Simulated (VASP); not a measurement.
All values below come from modified Becke-Johnson potential (mBJ), VASP's LDA PAW potentials (set 64) (plane waves; VASP).

VASP input:

### POSCAR
```
HgTe
1
    6.4957849368     0.0000000000     0.0000000000
    0.0000000000     4.6106498322     0.0000000000
    0.0000000000     0.0000000000     4.5192584908
Hg Te
2 2
Direct
  0.9977835132   0.0000000000   0.0000000000
  0.4977835132   0.5000000000   0.5000000000
  0.2522164868   0.0000000000   0.5000000000
  0.7522164868   0.5000000000   0.0000000000
```

KPOINTS:
```
Automatic mesh
0
G
 5 7 7
0 0 0
```

**INCAR**
```
! general
SYSTEM   =  HgTe
PREC     =  Accurate
ENCUT    =  400
LREAL    =  .FALSE.
LASPH    =  .TRUE.

! electronic loop
EDIFF    =  1E-6
NELM     =  200
ALGO     =  Normal
LMAXMIX  =  6
LMIXTAU  =  .TRUE.

! smearing
ISMEAR   =  0
SIGMA    =  0.05

! functional
METAGGA  =  MBJ

! ions
ISIF     =  0

! output
LWAVE    =  .FALSE.
LCHARG   =  .FALSE.
LORBIT   =  11
```

KPOINTS_OPT:
```
k-points along high-symmetry lines
15
Line-mode
Reciprocal
  0.000000   0.000000   0.000000 ! GAMMA
  0.500000   0.500000   0.000000 ! S

  0.000000   0.000000   0.000000 ! GAMMA
  0.000000   0.000000   0.500000 ! Z

  0.000000   0.000000   0.000000 ! GAMMA
  0.500000   0.000000   0.000000 ! X

  0.000000   0.000000   0.000000 ! GAMMA
  0.000000   0.500000   0.000000 ! Y

  0.000000   0.000000   0.000000 ! GAMMA
  0.500000   0.000000   0.500000 ! U

  0.000000   0.000000   0.000000 ! GAMMA
  0.000000   0.500000   0.500000 ! T

  0.500000   0.500000   0.000000 ! S
  0.500000   0.500000   0.500000 ! R

  0.000000   0.000000   0.500000 ! Z
  0.500000   0.500000   0.500000 ! R
```

POTCAR, in this order: Hg Te (LDA.64 set). Program: vasp_std. Read from the step before: WAVECAR.

The resulting files:

**OUTCAR**
```
 ion  position               nearest neighbor table
   1  0.998  0.000  0.000-   3 2.80   3 2.80   4 2.80   4 2.80
   2  0.498  0.500  0.500-   4 2.80   4 2.80   3 2.80   3 2.80
   3  0.252  0.000  0.500-   1 2.80   1 2.80   2 2.80   2 2.80
   4  0.752  0.500  0.000-   2 2.80   2 2.80   1 2.80   1 2.80
  LATTYP: Found a simple orthorhombic cell.
 ALAT       =     4.5192584908
 B/A-ratio  =     1.0202226409
 C/A-ratio  =     1.4373563606
 Subroutine PRICEL returns following result:
  LATTYP: Found a body centered orthorhombic cell.
 ALAT       =     4.5192584908
 B/A-ratio  =     1.0202226409
 C/A-ratio  =     1.4373563606
 Subroutine GETGRP returns: Found  4 space group operations
The static configuration has the point symmetry C_2v.
The dynamic configuration has the point symmetry C_2v.
 Subroutine INISYM returns: Found  4 space group operations
 Subroutine IBZKPT returns following result:
 Found     48 irreducible k-points:

 Following reciprocal coordinates:
            Coordinates               Weight
  0.000000  0.000000  0.000000      1.000000
  0.200000  0.000000  0.000000      2.000000
  0.400000  0.000000  0.000000      2.000000
  0.000000  0.142857  0.000000      2.000000
  0.200000  0.142857  0.000000      4.000000
  0.400000  0.142857  0.000000      4.000000
  0.000000  0.285714  0.000000      2.000000
  0.200000  0.285714  0.000000      4.000000
  0.400000  0.285714  0.000000      4.000000
  0.000000  0.428571  0.000000      2.000000
  0.200000  0.428571  0.000000      4.000000
  0.400000  0.428571  0.000000      4.000000
  0.000000  0.000000  0.142857      2.000000
  0.200000  0.000000  0.142857      4.000000
  0.400000  0.000000  0.142857      4.000000
  0.000000  0.142857  0.142857      4.000000
  0.200000  0.142857  0.142857      8.000000
  0.400000  0.142857  0.142857      8.000000
  0.000000  0.285714  0.142857      4.000000
  0.200000  0.285714  0.142857      8.000000
  0.400000  0.285714  0.142857      8.000000
  0.000000  0.428571  0.142857      4.000000
  0.200000  0.428571  0.142857      8.000000
  0.400000  0.428571  0.142857      8.000000
  0.000000  0.000000  0.285714      2.000000
  0.200000  0.000000  0.285714      4.000000
  0.400000  0.000000  0.285714      4.000000
  0.000000  0.142857  0.285714      4.000000
  0.200000  0.142857  0.285714      8.000000
  0.400000  0.142857  0.285714      8.000000
  0.000000  0.285714  0.285714      4.000000
  0.200000  0.285714  0.285714      8.000000
  0.400000  0.285714  0.285714      8.000000
  0.000000  0.428571  0.285714      4.000000
  0.200000  0.428571  0.285714      8.000000
  0.400000  0.428571  0.285714      8.000000
  0.000000  0.000000  0.428571      2.000000
  0.200000  0.000000  0.428571      4.000000
  0.400000  0.000000  0.428571      4.000000
  0.000000  0.142857  0.428571      4.000000
   k-points           NKPTS =     48   k-points in BZ     NKDIM =     48   number of bands    NBANDS=     22
   number of dos      NEDOS =    301   number of ions     NIONS =      4
   total plane-waves  NPLWV =  37800
   dimension x,y,z NGX =    42 NGY =   30 NGZ =   30
   dimension x,y,z NGXF=    84 NGYF=   60 NGZF=   60
   ions per type =               2   2
   PREC   = accura    normal or accurate (medium, high low for compatibility)
   ISTART =      1    job   : 0-new  1-cont  2-samecut
   ICHARG =      0    charge: 1-file 2-atom 10-const
   ISPIN  =      1    spin polarized calculation?
   LNONCOLLINEAR =      F non collinear calculations
   LSORBIT =      F    spin-orbit coupling
...
```

OSZICAR:
```
       N       E                     dE             d eps       ncg     rms          rms(c)
DAV:   1    -0.783374878456E+03   -0.78337E+03   -0.41142E+00  2112   0.210E+01    0.839E+00
DAV:   2    -0.783188684680E+03    0.18619E+00   -0.17862E+00  2136   0.881E+00    0.467E+00
DAV:   3    -0.782888368551E+03    0.30032E+00   -0.29096E-01  2262   0.375E+00    0.380E+00
DAV:   4    -0.782121220413E+03    0.76715E+00   -0.14235E+00  2112   0.925E+00    0.396E+00
DAV:   5    -0.782379442680E+03   -0.25822E+00   -0.70808E-01  2112   0.715E+00    0.127E+00
DAV:   6    -0.782203616005E+03    0.17583E+00   -0.15591E-02  2196   0.998E-01    0.224E-01
DAV:   7    -0.782039172578E+03    0.16444E+00   -0.33202E-02  2154   0.100E+00    0.471E-01
DAV:   8    -0.782080411391E+03   -0.41239E-01   -0.12474E-02  2256   0.642E-01    0.108E-01
DAV:   9    -0.782038049510E+03    0.42362E-01   -0.25573E-03  2112   0.280E-01    0.137E-01
DAV:  10    -0.782081293178E+03   -0.43244E-01   -0.11374E-03  2220   0.249E-01    0.138E-01
DAV:  11    -0.782072744362E+03    0.85488E-02   -0.19388E-04  2208   0.122E-01    0.530E-02
DAV:  12    -0.782064216706E+03    0.85277E-02   -0.18595E-04  2256   0.979E-02    0.406E-02
DAV:  13    -0.782060746324E+03    0.34704E-02   -0.59549E-05  2136   0.536E-02    0.214E-02
DAV:  14    -0.782059579013E+03    0.11673E-02   -0.14611E-05  2352   0.235E-02    0.141E-02
DAV:  15    -0.782056772312E+03    0.28067E-02   -0.49911E-06  1956   0.152E-02    0.445E-03
DAV:  16    -0.782057462339E+03   -0.69003E-03   -0.22732E-06  1696   0.140E-02    0.309E-03
DAV:  17    -0.782057448505E+03    0.13835E-04   -0.32297E-07  1194   0.485E-03    0.176E-03
DAV:  18    -0.782057293106E+03    0.15540E-03   -0.13484E-07  1092   0.288E-03    0.731E-04
DAV:  19    -0.782057478576E+03   -0.18547E-03   -0.92848E-08  1068   0.202E-03    0.267E-04
DAV:  20    -0.782057331082E+03    0.14749E-03   -0.49674E-08  1092   0.179E-03    0.171E-03
DAV:  21    -0.782057436697E+03   -0.10562E-03   -0.68833E-09  1092   0.660E-04    0.991E-04
DAV:  22    -0.782057445190E+03   -0.84931E-05   -0.37142E-09  1080   0.426E-04    0.896E-04
DAV:  23    -0.782057477537E+03   -0.32347E-04   -0.85921E-10  1080   0.178E-04    0.712E-04
DAV:  24    -0.782057532904E+03   -0.55367E-04   -0.10754E-09  1086   0.328E-04    0.275E-04
DAV:  25    -0.782057560262E+03   -0.27358E-04   -0.33647E-10  1092   0.127E-04    0.930E-05
DAV:  26    -0.782057576718E+03   -0.16456E-04   -0.94938E-11  1086   0.751E-05    0.420E-05
DAV:  27    -0.782057578594E+03   -0.18760E-05   -0.26183E-11  1092   0.366E-05    0.280E-05
DAV:  28    -0.782057578943E+03   -0.34938E-06   -0.25264E-11  1086   0.364E-05
   1 F= -.78205758E+03 E0= -.78205747E+03  d E =-.224491E-03
       N       E                     dE             ncg
       N       E                     dE             ncg
       N       E                     dE             ncg
```

**OUTCAR**
```
------------------------ aborting loop because EDIFF is reached ----------------------------------------
  volume of cell :      135.35
      direct lattice vectors                 reciprocal lattice vectors
     6.495784937  0.000000000  0.000000000     0.153945983  0.000000000  0.000000000
     0.000000000  4.610649832  0.000000000     0.000000000  0.216889167  0.000000000
     0.000000000  0.000000000  4.519258491     0.000000000  0.000000000  0.221275238
 POSITION                                       TOTAL-FORCE (eV/Angst)
 -----------------------------------------------------------------------------------
      6.48139      0.00000      0.00000         0.049282     -0.000000      0.000000
      3.23349      2.30532      2.25963         0.049282      0.000000      0.000000
      1.63834      0.00000      2.25963        -0.049282     -0.000000     -0.000000
      4.88624      2.30532      0.00000        -0.049282     -0.000000     -0.000000
 -----------------------------------------------------------------------------------
    total drift:                                0.219071     -0.000000      0.000001
  FREE ENERGIE OF THE ION-ELECTRON SYSTEM (eV)
  ---------------------------------------------------
  free  energy   TOTEN  =      -782.0575789430 eV

  energy  without entropy=     -782.0573544516  energy(sigma->0) =     -782.05746670

     CMBJ =    1.0000

     CMBJA=   -0.0120

     CMBJB=    1.0230

     CMBJE=    0.5000

    CMBJ =    1.2613

 total charge

# of ion       s       p       d       tot
------------------------------------------
    1        0.664   0.392   9.331  10.387
    2        0.664   0.392   9.331  10.387
    3        1.354   2.096   0.036   3.487
    4        1.354   2.096   0.036   3.487
--------------------------------------------------
tot          4.036   4.976  18.735  27.748
```
(Selected blocks of OUTCAR.)

File OUTCAR:
```
 val. band max:        3.4163605867   @ k =   0.0000   0.0000   0.0000

 cond. band min:       3.4472459585   @ k =   0.0000   0.0000   0.0000


 Fermi energy:         3.4327067206

 k-point     1 :       0.0000    0.0000    0.0000
  band No.  band energies     occupation
      1      -8.3550      2.00000
      2      -7.6653      2.00000
      3      -3.9750      2.00000
      4      -3.9696      2.00000
      5      -3.9598      2.00000
      6      -3.7108      2.00000
      7      -3.6455      2.00000
      8      -3.6406      2.00000
      9      -3.4255      2.00000
     10      -3.4223      2.00000
     11      -3.3625      2.00000
     12      -2.9577      2.00000
     13      -1.7353      2.00000
     14       1.1881      2.00000
     15       1.3542      2.00000
     16       3.3288      1.99672
     17       3.3301      1.99630
     18       3.4164      1.35616
     19       3.4472      0.68090
     20       5.7303      0.00000
     21       6.5854      0.00000
     22       7.9288      0.00000

 k-point     2 :       0.2000    0.0000    0.0000
  band No.  band energies     occupation
      1      -8.2940      2.00000
      2      -7.7358      2.00000
      3      -3.9525      2.00000
      4      -3.9479      2.00000
      5      -3.9342      2.00000
      6      -3.7190      2.00000
      7      -3.6809      2.00000
      8      -3.6786      2.00000
      9      -3.4346      2.00000
     10      -3.4166      2.00000
     11      -3.3682      2.00000
     12      -3.1929      2.00000
     13      -1.2419      2.00000
     14       1.3507      2.00000
     15       1.5122      2.00000
     16       2.1234      2.00000
     17       3.0462      2.00000
     18       3.1481      2.00000
     19       4.6090      0.00000
     20       5.7463      0.00000
     21       6.7219      0.00000
     22       7.6487      0.00000

 k-point     3 :       0.4000    0.0000    0.0000
  band No.  band energies     occupation
      1      -8.1294      2.00000
...
```

mBJ is a potential without an energy functional, so only the levels count. Unless said otherwise, spin-orbit coupling is left out, though it shifts the bands of the heavy elements here.

The compound is HgTe in the zinc blende structure. This cell is periodic bulk without a surface, strained as in a (110) film with a nominal in-plane strain of +1 % and +1 %. The in-plane edges of 6.496 and 4.611 Å aren't quite in the ratio √2 of the cubic crystal, so measured from cubic zinc blende the two strains differ. The gap of 0.03 eV at Γ is smaller than the smearing width and comes without spin-orbit coupling, so it doesn't show that the strained crystal is an insulator.
